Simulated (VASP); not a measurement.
The system is KH.

```xyz
2
Lattice="3.3644 0.0000 0.0000 0.0000 3.3644 0.0000 0.0000 0.0000 3.3644" Properties=species:S:1:pos:R:3 pbc="T T T"
K     0.0000    0.0000    0.0000
H     1.6822    1.6822    1.6822
```

The cell was built by a generator and needn't be a form met in nature.

Base run:

- Program: VASP 6.6.1
- Functional: PBEsol
- Potentials or basis: VASP PAW PBE potentials, release 64 (K_sv, H)
- Cutoff: 520 eV
- k mesh: 6 × 6 × 6
- Occupations: gaussian, width 0.01 eV
- Spin: no spin polarisation

Its results: band gap on the k mesh 2.01 eV, indirect (least direct gap 3.44 eV); pressure -0.4 GPa.

Problem. The run is repeated on the same cell with these changes: functional from PBEsol to HSE06; k mesh from 6 × 6 × 6 to 4 × 4 × 4. What comes out?

Solution. Band gap on the k mesh 3.20 eV, indirect (least direct gap 4.71 eV); pressure 0.4 GPa.

Several settings changed at once, so the effect can't be laid on one alone.

Caveats: some runs use coarse meshes; the PAW data sets were made with another functional, which shifts forces and pressure a little.

A k mesh can miss the band edges.

Wall time of the runs with 2 atoms in the input: PBEsol single point, 11 s; HSE06 single point, 2.8 min. They ran on one MPI rank of Intel Xeon Platinum 8375C (Ice Lake). Launch command: `mpirun -np 1 vasp_std > vasp.out`. This isn't a like-for-like benchmark. The hosts were shared, so the times are rough.
